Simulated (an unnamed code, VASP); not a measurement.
# Cross-check of Co9MoRu62 between VASP and the unnamed code, part 2 of 2

One calculation is typed for both programs; each brings its own data sets. How far apart do they land? The structure shown is the start of the unnamed-code relaxation below; VASP solves that cell, so the two are compared at the walk's first step.

VASP 6.6.1 and the unnamed code.

So far: Set-up; the unnamed code: relaxation, PBE.

**3. VASP: single point, PBE, start cell**

Level of this step: PBE, spin-polarised from a ferromagnetic start; plane waves and PAW (Ru_pv, Co, Mo_sv) (VASP).

The same cell, functional, mesh and smearing now go to VASP, with its own data sets.

Lines of VASP's logs that name or quote its potential files are left out.

The input, INCAR:

```
SYSTEM = Co9MoRu62
PREC = Accurate
ENCUT = 520
EDIFF = 1E-06
NELM = 200
ISMEAR = -1
SIGMA = 0.1
LREAL = Auto
ALGO = Normal
GGA = PE
NBANDS = 560
ISPIN = 2
MAGMOM = -0 0 -0.02 -0.01 0 0.02 -0.02 -0.01 -0.02 -0.01 -0 -0.01 0.02 0 0.01 0 0 0.01 0.01 -0 -0.01 -0.02 0.01 -0.01 -0.01 0.02 0.02 -0.03 -0.02 -0.01 0.03 -0.02 -0 0.01 0.01 -0.03 -0.01 -0.03 -0.02 -0.01 -0.01 0.02 0.01 -0.03 -0.03 0.02 0.05 -0 -0 -0.01 -0 -0.03 -0.02 -0.03 -0.02 -0 0 0 0 0.01 0.04 -0.06 0.77 -0.15 0.93 0.95 1.08 1.01 0.76 0.34 -0.2 -0.07
LASPH = .TRUE.
LMAXMIX = 4
LORBIT = 11
LWAVE = .FALSE.
LCHARG = .FALSE.
ISIF = 2
GGA_COMPAT = .FALSE.
KPAR = 4
```

The input, POSCAR:

```
Co9MoRu62
1.0
    8.9016700000      0.0000000000      0.0000000000
   -0.8136400000      5.3206300000      0.0000000000
    0.0000000000      0.0000000000     21.1864900000
Ru Co Mo
62 9 1
Direct
    0.5641483598      0.4533485696      0.0022278348
    0.0953953804      0.3359940458      0.0533594758
    0.3528270061      0.1463172594      0.0588913029
    0.6295718600      0.2184515743      0.1094282253
    0.8852342749      0.5360643382      0.1163005293
    0.1638802971      0.1015293302      0.1639110584
    0.4178937480      0.4163416738      0.1716188005
    0.6999391434      0.4871039708      0.2188706105
    0.9540465747      0.3002651942      0.2268190720
    0.2313487265      0.3695614993      0.2743304814
    0.4886986102      0.1855043482      0.2814718247
    0.7679112233      0.2564921823      0.3300593916
    0.0217393405      0.0686008988      0.3398014489
    0.3015261184      0.1467307443      0.3844478250
    0.8248747062      0.5112364513      0.4438300068
    0.0193914676      0.5690679487      0.9491520304
    0.5466969622      0.4487438518      0.8895621691
    0.8031026206      0.2579205846      0.8865319362
    0.0840586128      0.3330244727      0.8415315609
    0.3376451589      0.6494343715      0.8309399056
    0.6177066966      0.2162149971      0.7821493792
    0.8735617070      0.5308957774      0.7783214681
    0.1501436961      0.6007935151      0.7291203026
    0.4059642123      0.4148756820      0.7196378447
    0.6883722567      0.4861642324      0.6739813910
    0.9421875894      0.3009230110      0.6644092533
    0.2218563586      0.3722679457      0.6175397624
    0.4785411081      0.1846209941      0.6105022588
    0.7559639501      0.2574131259      0.5593092579
    0.5435383426      0.4537620545      0.4980107606
    0.5664490603      0.9531765975      0.9988676746
    0.3515804974      0.6537947574      0.0587497032
    0.6286646804      0.7201778737      0.1090411862
    0.8857861194      0.0299588583      0.1166403685
    0.1637503572      0.6041389835      0.1635287393
    0.4179466176      0.9165268023      0.1724023186
    0.6998964671      0.9866124876      0.2189791702
    0.9553954290      0.8008638075      0.2287495475
    0.2324429081      0.8697090382      0.2770680750
    0.4891843483      0.6826823139      0.2817314241
    0.7678503622      0.7513771865      0.3311308291
    0.0234403220      0.5653089954      0.3399808085
    0.3028006508      0.6285721804      0.3863688605
    0.5547534661      0.9505829197      0.3883984558
    0.8292985323      0.0274591543      0.4476484779
    0.0852264498      0.8296761850      0.4479883171
    0.2827623453      0.8814181779      0.9448615604
    0.8022926120      0.7683300662      0.8864186564
    0.0834172233      0.8338486232      0.8409982022
    0.3380029786      0.1441558612      0.8299817478
    0.6176082190      0.7181856284      0.7823900986
    0.8752557588      0.0313872605      0.7758481938
    0.1516276057      0.1015669197      0.7270293475
    0.4057211797      0.9141586617      0.7199116040
    0.6887203907      0.9852780592      0.6724615545
    0.9432644941      0.7979318239      0.6633000558
    0.2222058797      0.8657433424      0.6169308838
    0.4796447078      0.6817989599      0.6090296222
    0.7578969594      0.7470731849      0.5593092579
    0.0108989480      0.0681122348      0.5543296695
    0.2914774396      0.1412614672      0.5111889700
    0.5450388698      0.9472938355      0.5033821081
    0.8155776568      0.2652317489      0.0130082897
    0.5577267101      0.4521644993      0.3848301441
    0.0841777486      0.3394898724      0.4477192777
    0.2782891501      0.3816653291      0.9487413913
    0.0138655134      0.5655157378      0.5537915908
    0.2888675938      0.6325942605      0.5120621679
    0.8175545451      0.7661874628      0.0133386889
    0.0951841963      0.8355025627      0.0539919543
    0.5476602949      0.9495492075      0.8847383403
    0.0215103570      0.0638834123      0.9497986689
```

The input, KPOINTS:

```
Automatic mesh
0
Gamma
2 3 1
0 0 0
```

PAW data sets: Ru_pv, Co and Mo_sv (PBE family, release 64).

On the command line:

```
$ mpirun -np 8 vasp_std
```

Numbers of over 12 decimals in the logs are rounded to 6 here.

Log:

```text
[banner, memory and clock lines left out]
running    8 mpi-ranks, on    1 nodes
[...]
|                                                                             |
|           W    W    AA    RRRRR   N    N  II  N    N   GGGG   !!!           |
|           W    W   A  A   R    R  NN   N  II  NN   N  G    G  !!!           |
|           W    W  A    A  R    R  N N  N  II  N N  N  G       !!!           |
|           W WW W  AAAAAA  RRRRR   N  N N  II  N  N N  G  GGG   !            |
|           WW  WW  A    A  R   R   N   NN  II  N   NN  G    G                |
|           W    W  A    A  R    R  N    N  II  N    N   GGGG   !!!           |
|                                                                             |
|     For optimal performance we recommend to set                             |
|       NCORE = 2 up to number-of-cores-per-socket                            |
|     NCORE specifies how many cores store one orbital (NPAR=cpu/NCORE).      |
|     This setting can greatly improve the performance of VASP for DFT.       |
[...]
|     multi-core architectures or massively parallel machines. Do your        |
|     Unfortunately you need to use the default for GW and RPA                |
|     calculations (for HF NCORE is supported but not extensively tested      |
|     yet).                                                                   |
|                                                                             |

 LDA part: xc-table for (Slater+PW92), standard interpolation
 POSCAR, INCAR and KPOINTS ok, starting setup
[...]
entering main loop
       N       E                     dE             d eps       ncg     rms          rms(c)
DAV:   1     0.137008469090E+05    0.13701E+05   -0.54343E+05  9104   0.197E+03
DAV:   2     0.366666634627E+03   -0.13334E+05   -0.12977E+05  8960   0.620E+02
DAV:   3    -0.546222419105E+03   -0.91289E+03   -0.77336E+03  9480   0.160E+02
DAV:   4    -0.687172322244E+03   -0.14095E+03   -0.12924E+03 12816   0.501E+01
[...]
DAV:  51    -0.639052813257E+03    0.19781E-03   -0.40520E-04 13632   0.742E-02    0.484E-02
DAV:  52    -0.639052816118E+03   -0.28611E-05   -0.10294E-04 10336   0.261E-02    0.431E-02
DAV:  53    -0.639052815682E+03    0.43654E-06   -0.87803E-06  9264   0.625E-03
   1 F= -.63905282E+03 E0= -.63790461E+03  d E =-.229640E+01  mag=    -0.0457
```

Hardware: 8 MPI ranks of Intel Xeon 6975P-C (Granite Rapids), shared host.

Parts of OUTCAR (step 3):

```text
  FREE ENERGIE OF THE ION-ELECTRON SYSTEM (eV)
  ---------------------------------------------------
  free  energy   TOTEN  =      -639.0528156818 eV

  energy  without entropy=     -636.7564139497  energy(sigma->0) =     -637.90461482

 magnetization (x)
# of ion       s       p       d       tot
------------------------------------------
    1        0.000   0.000  -0.000   0.000
    2        0.000   0.000  -0.000  -0.000
    3        0.000   0.000   0.001   0.001
    4        0.000   0.000  -0.000  -0.000
    5        0.000   0.000  -0.000   0.000
    6       -0.000   0.000  -0.001  -0.001
    7        0.000   0.000   0.001   0.001
    8        0.000   0.000   0.000   0.000
    9        0.000   0.000   0.001   0.001
   10        0.000   0.000   0.000   0.000
   11       -0.000  -0.000  -0.000  -0.000
   12        0.000  -0.000   0.000   0.000
   13       -0.000  -0.000  -0.000  -0.000
[...]
--------------------------------------------------
tot          0.001   0.003  -0.096  -0.092
```

The moments of VASP's start collapse, so its state is non-magnetic.

**4. Comparison**

Known differences besides the potentials themselves: VASP starts from the moments at which the unnamed code ended; the data sets hold 1159 valence electrons in the unnamed code (on its default PAW (the set named soft_2) files) and 963 in VASP; the cutoff is 420 eV in the unnamed code and 520 eV in VASP (PREC = Accurate, projectors in real space). Total energies have different zeros and are not compared.

Forces on 10 of the 72 atoms, those with the largest forces and the largest differences (eV/Å; atoms numbered as in POSCAR):

| atom | unnamed code x, y, z | VASP x, y, z |
| --- | --- | --- |
| Ru16 | -0.015, -0.111, 0.106 | 0.034, -0.129, 0.136 |
| Ru17 | -0.158, 0.000, -0.037 | -0.169, -0.003, -0.102 |
| Ru18 | -0.151, -0.008, -0.176 | -0.164, -0.023, -0.170 |
| Ru27 | -0.009, 0.032, 0.023 | -0.039, 0.088, -0.061 |
| Ru46 | -0.003, 0.003, -0.004 | 0.028, -0.098, 0.060 |
| Ru48 | -0.147, -0.051, -0.156 | -0.165, -0.043, -0.144 |
| Ru49 | 0.067, -0.005, -0.178 | 0.073, -0.009, -0.176 |
| Ru59 | 0.003, -0.005, -0.001 | 0.088, 0.001, 0.006 |
| Co63 | -0.097, 0.021, 0.154 | -0.089, 0.030, 0.175 |
| Mo72 | 0.156, 0.040, 0.187 | 0.199, 0.067, 0.219 |

The forces differ by 24 meV/Å r.m.s., which is 42.8 % of the r.m.s. force of 0.057 eV/Å (both taken over all components). VASP's last cycles still show a density residual of 4e-03, so its state may not be settled. At the cell compared the moments add up to 9.01 μB in the unnamed code and 0.20 μB in VASP, so unlike magnetic states are compared.

**5. Outcome**

```json
{
  "r.m.s. force difference (single point, PBE, start cell)": "24 meV/Å"
}
```

The r.m.s. force difference is 24 meV/Å (single point, PBE, start cell), beyond the 12 meV/Å picked in this series as the mark of a large difference. The data sets hold unlike numbers of valence electrons (1159 in the unnamed code and 963 in VASP), so part of the differences may come from the potentials. The single point, PBE, start cell pair compares unlike magnetic states, so its differences don't measure the programs. What causes the difference of the single point, PBE, start cell pair stays open here. VASP runs on this material, other cells and data sets included, that failed, so that no pair exists: single point, PBE (timeout). Such differences can come from data sets, numerical settings and the points named under the comparisons, not from the functional's error against experiment.

[Lines on the potential files, build, host, timing and source positions are cut from VASP's logs without a mark.]

[Logs are printed without paths, hosts, clocks, repeated set-up lines and the standing remarks that a program may print on its own settings, such as how far it seeks lower states.]

[Hosts, paths, dates, database ids (printed as entryN), source tags and the programs' standing remarks are cut or masked in the printed files.]

[VASP runs that did not converge can be left out without a line of their own.]
